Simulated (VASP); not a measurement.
Relaxed, unreconstructed slabs of SiC (wurtzite). All values below come from PBE GGA, VASP's PBE PAW potentials (set 64) (plane waves; VASP 6.6.1).

Slab and bulk use different k-meshes, so the surface energy is good to a few per cent at best.

Question: Order the faces (110) [24 atoms], (100) [24 atoms] by surface energy, lowest first.

Answer: (100) [24 atoms] (2.35 J/m²), (110) [24 atoms] (2.58 J/m²)

The cell is a thin slab with vacuum, built from SiC (wurtzite, the rare 2H polytype).
